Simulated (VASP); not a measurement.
A (001) film of Ge (diamond) is held to a substrate: the a axis is strained and b keeps its length, while the normal axis and the ions relax (no surfaces; a periodic cell). The unstrained cell:

```cif
data_Ge4
_chemical_formula_sum 'Ge4'
_space_group_name_H-M_alt 'P 1'
_space_group_IT_number 1
_cell_length_a 3.97824
_cell_length_b 3.97824
_cell_length_c 5.60505
_cell_angle_alpha 90.000
_cell_angle_beta 90.000
_cell_angle_gamma 90.000
loop_
_space_group_symop_operation_xyz
  'x, y, z'
loop_
_atom_site_label
_atom_site_type_symbol
_atom_site_fract_x
_atom_site_fract_y
_atom_site_fract_z
_atom_site_occupancy
Ge1 Ge 0.00000 0.00000 0.00000 1
Ge2 Ge 0.50000 0.00000 0.25000 1
Ge3 Ge 0.50000 0.50000 0.50000 1
Ge4 Ge 0.00000 0.50000 0.75000 1
```

These are LDA (Ceperley-Alder, Perdew-Zunger), VASP's LDA PAW potentials (set 64) (plane waves; VASP 6.6.1) values and carry that method's errors. The films relaxed at 500 eV, and energies and bands are at 400 eV on a 8×8×6 Γ-centred mesh. The normal strain counts from the bulk cell relaxed at the lower cut-off. That cell came out slightly too short along the normal to be cubic (c below √2 a), a numerical artefact, so the normal strains carry a positive offset that doesn't vanish at zero strain along a and is not small beside the values at ±1%. Gaps come from mesh and path in this cell's own zone, into which the crystal's zone is folded, and 0.00 means none. mBJ runs use the same cells.

```json
[
 {"strain along a (%)": "-2", "strain along the normal (%)": "+1.06", "E over the lowest row (meV/atom)": "3.0", "gap, LDA (eV)": "0.00", "gap, mBJ (eV)": "0.55"},
 {"strain along a (%)": "-1", "strain along the normal (%)": "+0.61", "E over the lowest row (meV/atom)": "0.2", "gap, LDA (eV)": "0.00", "gap, mBJ (eV)": "0.68"},
 {"strain along a (%)": "+1", "strain along the normal (%)": "…", "E over the lowest row (meV/atom)": "…", "gap, LDA (eV)": "…", "gap, mBJ (eV)": "…"},
 {"strain along a (%)": "+2", "strain along the normal (%)": "…", "E over the lowest row (meV/atom)": "…", "gap, LDA (eV)": "…", "gap, mBJ (eV)": "…"}
]
```

Question: Fill in the missing entries.

Answer: 
- +1, strain along the normal (%): -0.18
- +1, E over the lowest row (meV/atom): 0.0
- +1, gap, LDA (eV): 0.00
- +1, gap, mBJ (eV): 0.66
- +2, strain along the normal (%): -0.56
- +2, E over the lowest row (meV/atom): 2.3
- +2, gap, LDA (eV): 0.00
- +2, gap, mBJ (eV): 0.53

Runs of the series that failed, ran out of time, didn't relax or are held back are left out.

The compound is Ge in the diamond structure.
